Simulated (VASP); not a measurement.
# 2H-WTe2 monolayer and its bilayer

What are the lattice, gap and band positions of 2H-WTe2 monolayer, and what does a second sheet change?

Main program and level: VASP 6.6.1; r2SCAN with rVV10, no spin polarisation; plane waves and PAW (W, Te).

## 1. The structure

The cell holds 3 atoms: 1 W and 2 Te. Cell: a = 3.550 Å, b = 3.550 Å, c = 22.000 Å, α = 90.0°, β = 90.0°, γ = 120.0°. Vacuum lies along c.

Structure file:

```
W Te
1.0
     3.55000    0.00000    0.00000
    -1.77500    3.07439    0.00000
     0.00000    0.00000   22.00000
W Te
1 2
Cartesian
  0.0000 2.0496 11.0000
  1.7750 1.0248 9.1950
  1.7750 1.0248 12.8050
```

## 2. Relaxing the monolayer

The sheet's cell relaxes in its plane with the atoms, while the vacuum is kept.

INCAR reads:

```
SYSTEM = Te2W
PREC = Normal
ENCUT = 350
EDIFF = 1E-06
NELM = 120
ISMEAR = 0
SIGMA = 0.03
LREAL = .FALSE.
ALGO = Normal
METAGGA = R2SCAN
LUSE_VDW = .TRUE.
IVDW_NL = 2
BPARAM = 11.95
CPARAM = 0.0093
LASPH = .TRUE.
NBANDS = 15
LORBIT = 11
LWAVE = .FALSE.
LCHARG = .FALSE.
KPAR = 4
IBRION = 2
NSW = 50
ISIF = 3
EDIFFG = -0.015
POTIM = 0.4
IDIPOL = 3
LDIPOL = .TRUE.
DIPOL = 0.5 0.5 0.5
LATTICE_CONSTRAINTS = .TRUE. .TRUE. .FALSE.
```

POSCAR reads:

```
Te2W
1.0
    3.5500000000      0.0000000000      0.0000000000
   -1.7750000000      3.0743901834      0.0000000000
    0.0000000000      0.0000000000     22.0000000000
W Te
1 2
Direct
    0.3333333333      0.6666666667      0.5000000000
    0.6666666667      0.3333333333      0.4179545455
    0.6666666667      0.3333333333      0.5820454545
```

KPOINTS reads:

```
Automatic mesh
0
Gamma
12 12 1
0 0 0
```

Potentials, in the order of the species: W and Te (PBE family, release 64).

Started as:

```console
$ mpirun -np 4 vasp_std
```

The program printed:

```text
[banner, memory and clock lines left out]
running    4 mpi-ranks, on    1 nodes
 distrk:  each k-point on    1 cores,    4 groups
 distr:  one band on    1 cores,    1 groups

 POSCAR found type information on POSCAR W Te
 POSCAR found :  2 types and       3 ions
|                                                                             |
|               ----> ADVICE to this user running VASP <----                  |
|                                                                             |
|     You have switched on vdW-DFT.                                           |
|     This routine was written and supplied by Jiri Klimes. We recommend      |
|     that you carefully read and cite the following publications:            |
|       J. Klimes, D.R. Bowler, A. Michelides                                 |
|          J. Phys.: Cond Matt. 22 022201 (2010)                              |
|       J. Klimes, D.R. Bowler, A. Michelides                                 |
|          Phys. Rev. B. 83, 195131 (2011)                                    |
|     and references therein.                                                 |
|                                                                             |

|                                                                             |
|               ----> ADVICE to this user running VASP <----                  |
|                                                                             |
|     You enforced a specific xc type in the INCAR file but a different       |
|     [... a line on the potential file left out ...]
|     I HOPE YOU KNOW WHAT YOU ARE DOING!                                     |
|                                                                             |

 LDA part: xc-table for (None), standard interpolation
 POSCAR, INCAR and KPOINTS ok, starting setup
 FFT: planning ... GRIDC
 FFT: planning ... GRID_SOFT
 FFT: planning ... GRID
 WAVECAR not read
 entering main loop
       N       E                     dE             d eps       ncg     rms          rms(c)
Total rVV10 correction in eV:      0.6264425    29.2668430
Total rVV10 correction in eV:      0.6264425    29.2668430
Total rVV10 correction in eV:      0.6264425    29.2668430
Total rVV10 correction in eV:      0.6264425    29.2668430
DAV:   1     0.967661473926E+01    0.96766E+01   -0.48063E+03   570   0.642E+02
DAV:   2    -0.934259970325E+02   -0.10310E+03   -0.95393E+02   847   0.134E+02
DAV:   3    -0.103504850777E+03   -0.10079E+02   -0.99306E+01   801   0.505E+01
DAV:   4    -0.103774666532E+03   -0.26982E+00   -0.26875E+00   777   0.103E+01
DAV:   5    -0.103781147033E+03   -0.64805E-02   -0.64802E-02   864   0.150E+00    0.175E+01
Total rVV10 correction in eV:      0.6206875    29.2674143
Total rVV10 correction in eV:      0.6206875    29.2674143
Total rVV10 correction in eV:      0.6206875    29.2674143
Total rVV10 correction in eV:      0.6206875    29.2674143
DAV:   6    -0.101958526242E+03    0.18226E+01   -0.17660E+00   730   0.822E+00    0.101E+01
Total rVV10 correction in eV:      0.6142427    29.2715486
Total rVV10 correction in eV:      0.6142427    29.2715486
Total rVV10 correction in eV:      0.6142427    29.2715486
Total rVV10 correction in eV:      0.6142427    29.2715486
DAV:   7    -0.101962847116E+03   -0.43209E-02   -0.12883E+00   710   0.810E+00    0.465E+00
Total rVV10 correction in eV:      0.6150175    29.2710018
Total rVV10 correction in eV:      0.6150175    29.2710018
Total rVV10 correction in eV:      0.6150175    29.2710018
Total rVV10 correction in eV:      0.6150175    29.2710018
DAV:   8    -0.101830608937E+03    0.13224E+00   -0.26803E-01   710   0.426E+00    0.605E-01
Total rVV10 correction in eV:      0.6171854    29.2703989
Total rVV10 correction in eV:      0.6171854    29.2703989
Total rVV10 correction in eV:      0.6171854    29.2703989
Total rVV10 correction in eV:      0.6171854    29.2703989
DAV:   9    -0.101843995219E+03   -0.13386E-01   -0.41088E-02   703   0.132E+00    0.505E-01
Total rVV10 correction in eV:      0.6187156    29.2701140
Total rVV10 correction in eV:      0.6187156    29.2701140
Total rVV10 correction in eV:      0.6187156    29.2701140
Total rVV10 correction in eV:      0.6187156    29.2701140
DAV:  10    -0.101845166085E+03   -0.11709E-02   -0.32843E-03   703   0.382E-01    0.320E-01
Total rVV10 correction in eV:      0.6192067    29.2698870
Total rVV10 correction in eV:      0.6192067    29.2698870
Total rVV10 correction in eV:      0.6192067    29.2698870
Total rVV10 correction in eV:      0.6192067    29.2698870
DAV:  11    -0.101845518327E+03   -0.35224E-03   -0.35269E-04   747   0.118E-01    0.299E-01
Total rVV10 correction in eV:      0.6212949    29.2687898
Total rVV10 correction in eV:      0.6212949    29.2687898
Total rVV10 correction in eV:      0.6212949    29.2687898
Total rVV10 correction in eV:      0.6212949    29.2687898
DAV:  12    -0.101847227911E+03   -0.17096E-02   -0.13621E-03   633   0.226E-01    0.169E-01
Total rVV10 correction in eV:      0.6211977    29.2687889
Total rVV10 correction in eV:      0.6211977    29.2687889
Total rVV10 correction in eV:      0.6211977    29.2687889
Total rVV10 correction in eV:      0.6211977    29.2687889
DAV:  13    -0.101847124958E+03    0.10295E-03   -0.53196E-05   612   0.506E-02    0.755E-02
Total rVV10 correction in eV:      0.6221570    29.2678319
Total rVV10 correction in eV:      0.6221570    29.2678319
Total rVV10 correction in eV:      0.6221570    29.2678319
Total rVV10 correction in eV:      0.6221570    29.2678319
DAV:  14    -0.101847938341E+03   -0.81338E-03   -0.29378E-04   612   0.993E-02    0.531E-02
Total rVV10 correction in eV:      0.6225570    29.2674431
Total rVV10 correction in eV:      0.6225570    29.2674431
Total rVV10 correction in eV:      0.6225570    29.2674431
Total rVV10 correction in eV:      0.6225570    29.2674431
DAV:  15    -0.101848166993E+03   -0.22865E-03   -0.70334E-05   661   0.521E-02    0.557E-02
Total rVV10 correction in eV:      0.6226840    29.2672957
Total rVV10 correction in eV:      0.6226840    29.2672957
Total rVV10 correction in eV:      0.6226840    29.2672957
Total rVV10 correction in eV:      0.6226840    29.2672957
DAV:  16    -0.101848248020E+03   -0.81027E-04   -0.14089E-05   640   0.219E-02    0.174E-02
Total rVV10 correction in eV:      0.6228648    29.2670416
Total rVV10 correction in eV:      0.6228648    29.2670416
Total rVV10 correction in eV:      0.6228648    29.2670416
Total rVV10 correction in eV:      0.6228648    29.2670416
DAV:  17    -0.101848407185E+03   -0.15917E-03   -0.47474E-05   619   0.381E-02    0.711E-03
Total rVV10 correction in eV:      0.6229078    29.2669492
[...]
Total rVV10 correction in eV:      0.6229214    29.2668477
DAV:  21    -0.101848533727E+03   -0.48107E-05   -0.24606E-07   509   0.391E-03    0.578E-04
Total rVV10 correction in eV:      0.6229195    29.2668464
Total rVV10 correction in eV:      0.6229195    29.2668464
Total rVV10 correction in eV:      0.6229195    29.2668464
Total rVV10 correction in eV:      0.6229195    29.2668464
DAV:  22    -0.101848536095E+03   -0.23682E-05   -0.18099E-07   551   0.355E-03    0.254E-04
Total rVV10 correction in eV:      0.6229189    29.2668466
Total rVV10 correction in eV:      0.6229189    29.2668466
Total rVV10 correction in eV:      0.6229189    29.2668466
Total rVV10 correction in eV:      0.6229189    29.2668466
DAV:  23    -0.101848536285E+03   -0.18964E-06   -0.20583E-08   530   0.131E-03
Total rVV10 correction in eV:      0.6229179    29.2668483
Total rVV10 correction in eV:      0.6229179    29.2668483
Total rVV10 correction in eV:      0.6229179    29.2668483
Total rVV10 correction in eV:      0.6229179    29.2668483
Total rVV10 correction in eV:      0.6229184    29.2668471
Total rVV10 correction in eV:      0.6229184    29.2668471
Total rVV10 correction in eV:      0.6229184    29.2668471
Total rVV10 correction in eV:      0.6229184    29.2668471
   1 F= -.10184854E+03 E0= -.10184854E+03  d E =-.101849E+03
 curvature:   0.00 expect dE= 0.000E+00 dE for cont linesearch  0.000E+00
 trial: gam= 0.00000 g(F)=  0.326E-02 g(S)=  0.980E-02 ort = 0.000E+00 (trialstep = 0.100E+01)
 search vector abs. value=  0.131E-01
 bond charge predicted
       N       E                     dE             d eps       ncg     rms          rms(c)
Total rVV10 correction in eV:      0.6214307    29.2668477
Total rVV10 correction in eV:      0.6214307    29.2668477
Total rVV10 correction in eV:      0.6214307    29.2668477
Total rVV10 correction in eV:      0.6214307    29.2668477
DAV:   1    -0.101855502383E+03   -0.69663E-02   -0.44771E-01   570   0.386E+00    0.938E-01
Total rVV10 correction in eV:      0.6195965    29.2669640
Total rVV10 correction in eV:      0.6195965    29.2669640
Total rVV10 correction in eV:      0.6195965    29.2669640
Total rVV10 correction in eV:      0.6195965    29.2669640
DAV:   2    -0.101853287061E+03    0.22153E-02   -0.15867E-02   668   0.807E-01    0.628E-01
Total rVV10 correction in eV:      0.6178595    29.2668809
Total rVV10 correction in eV:      0.6178595    29.2668809
Total rVV10 correction in eV:      0.6178595    29.2668809
Total rVV10 correction in eV:      0.6178595    29.2668809
DAV:   3    -0.101851377402E+03    0.19097E-02   -0.41775E-03   633   0.382E-01    0.697E-02
Total rVV10 correction in eV:      0.6175212    29.2669119
Total rVV10 correction in eV:      0.6175212    29.2669119
Total rVV10 correction in eV:      0.6175212    29.2669119
Total rVV10 correction in eV:      0.6175212    29.2669119
DAV:   4    -0.101851289234E+03    0.88169E-04   -0.49791E-04   648   0.159E-01    0.708E-02
Total rVV10 correction in eV:      0.6174878    29.2668997
Total rVV10 correction in eV:      0.6174878    29.2668997
Total rVV10 correction in eV:      0.6174878    29.2668997
Total rVV10 correction in eV:      0.6174878    29.2668997
DAV:   5    -0.101851287629E+03    0.16050E-05   -0.74406E-05   591   0.635E-02    0.589E-02
Total rVV10 correction in eV:      0.6173134    29.2668898
Total rVV10 correction in eV:      0.6173134    29.2668898
Total rVV10 correction in eV:      0.6173134    29.2668898
Total rVV10 correction in eV:      0.6173134    29.2668898
DAV:   6    -0.101851299933E+03   -0.12305E-04   -0.43497E-05   755   0.422E-02    0.283E-02
Total rVV10 correction in eV:      0.6172697    29.2668825
Total rVV10 correction in eV:      0.6172697    29.2668825
Total rVV10 correction in eV:      0.6172697    29.2668825
Total rVV10 correction in eV:      0.6172697    29.2668825
DAV:   7    -0.101851304537E+03   -0.46032E-05   -0.41226E-06   845   0.130E-02    0.277E-02
Total rVV10 correction in eV:      0.6172674    29.2668722
Total rVV10 correction in eV:      0.6172674    29.2668722
Total rVV10 correction in eV:      0.6172674    29.2668722
Total rVV10 correction in eV:      0.6172674    29.2668722
DAV:   8    -0.101851304070E+03    0.46663E-06   -0.14425E-06   482   0.852E-03
Total rVV10 correction in eV:      0.6172727    29.2668469
Total rVV10 correction in eV:      0.6172727    29.2668469
Total rVV10 correction in eV:      0.6172727    29.2668469
Total rVV10 correction in eV:      0.6172727    29.2668469
Total rVV10 correction in eV:      0.6172694    29.2668639
Total rVV10 correction in eV:      0.6172694    29.2668639
Total rVV10 correction in eV:      0.6172694    29.2668639
Total rVV10 correction in eV:      0.6172694    29.2668639
   2 F= -.10185130E+03 E0= -.10185130E+03  d E =-.276778E-02
[...]
3 F= -.10185274E+03 E0= -.10185274E+03  d E =-.420105E-02
[...]
4 F= -.10185274E+03 E0= -.10185274E+03  d E =-.420163E-02
[...]
5 F= -.10185273E+03 E0= -.10185273E+03  d E =-.419745E-02
[...]
6 F= -.10185278E+03 E0= -.10185278E+03  d E =-.467104E-04
 trial-energy change:   -0.000047  1 .order   -0.000052   -0.000065   -0.000038
 step:   2.2413(harm=  2.2413)  dis= 0.00235  next Energy=  -101.852813 (dE=-0.794E-04)
 bond charge predicted
       N       E                     dE             d eps       ncg     rms          rms(c)
Total rVV10 correction in eV:      0.6197320    29.2668464
Total rVV10 correction in eV:      0.6197320    29.2668464
Total rVV10 correction in eV:      0.6197320    29.2668464
Total rVV10 correction in eV:      0.6197320    29.2668464
DAV:   1    -0.101852816488E+03   -0.35433E-04   -0.24532E-03   584   0.282E-01    0.286E-02
Total rVV10 correction in eV:      0.6198281    29.2668470
Total rVV10 correction in eV:      0.6198281    29.2668470
Total rVV10 correction in eV:      0.6198281    29.2668470
Total rVV10 correction in eV:      0.6198281    29.2668470
DAV:   2    -0.101852818719E+03   -0.22310E-05   -0.10794E-04   612   0.716E-02    0.187E-02
Total rVV10 correction in eV:      0.6198687    29.2668465
Total rVV10 correction in eV:      0.6198687    29.2668465
Total rVV10 correction in eV:      0.6198687    29.2668465
Total rVV10 correction in eV:      0.6198687    29.2668465
DAV:   3    -0.101852816051E+03    0.26679E-05   -0.53138E-06   726   0.155E-02    0.117E-02
Total rVV10 correction in eV:      0.6199283    29.2668461
Total rVV10 correction in eV:      0.6199283    29.2668461
Total rVV10 correction in eV:      0.6199283    29.2668461
Total rVV10 correction in eV:      0.6199283    29.2668461
DAV:   4    -0.101852811816E+03    0.42347E-05   -0.71474E-06   584   0.168E-02    0.834E-03
Total rVV10 correction in eV:      0.6199295    29.2668461
Total rVV10 correction in eV:      0.6199295    29.2668461
Total rVV10 correction in eV:      0.6199295    29.2668461
Total rVV10 correction in eV:      0.6199295    29.2668461
DAV:   5    -0.101852809613E+03    0.22030E-05   -0.25830E-07   488   0.417E-03    0.638E-03
Total rVV10 correction in eV:      0.6199410    29.2668465
Total rVV10 correction in eV:      0.6199410    29.2668465
Total rVV10 correction in eV:      0.6199410    29.2668465
Total rVV10 correction in eV:      0.6199410    29.2668465
DAV:   6    -0.101852809779E+03   -0.16577E-06   -0.56574E-07   432   0.559E-03
Total rVV10 correction in eV:      0.6199324    29.2668472
Total rVV10 correction in eV:      0.6199324    29.2668472
Total rVV10 correction in eV:      0.6199324    29.2668472
Total rVV10 correction in eV:      0.6199324    29.2668472
Total rVV10 correction in eV:      0.6199409    29.2668466
Total rVV10 correction in eV:      0.6199409    29.2668466
Total rVV10 correction in eV:      0.6199409    29.2668466
Total rVV10 correction in eV:      0.6199409    29.2668466
   7 F= -.10185281E+03 E0= -.10185281E+03  d E =-.760458E-04
 curvature:  -1.11 expect dE=-0.111E-04 dE for cont linesearch -0.261E-06
 trial: gam= 0.02896 g(F)=  0.320E-05 g(S)=  0.682E-05 ort = 0.406E-05 (trialstep = 0.119E+01)
 search vector abs. value=  0.103E-04
 reached required accuracy - stopping structural energy minimisation
```

Wall time 2.2 min (4 MPI ranks of AMD EPYC 9R45, shared host); peak memory 1.2 GiB.

Lines that name or quote the potential files are left out of all logs, and their timing lines are given in words.

(Part 1 of 8 ends here.)

[Lines on the potential files, build, host, timing and source positions are cut from VASP's logs without a mark.]

[Logs are printed without paths, hosts, clocks, repeated set-up lines and the standing remarks that a program may print on its own settings, such as how far it seeks lower states.]

[Hosts, paths, dates, database ids (printed as entryN), source tags and the programs' standing remarks are cut or masked in the printed files.]

[Runs that stopped without an error message from VASP are left out.]

[In band tables of VASP the shares of atoms and orbitals are scaled to a sum of 1 inside the atoms' spheres.]
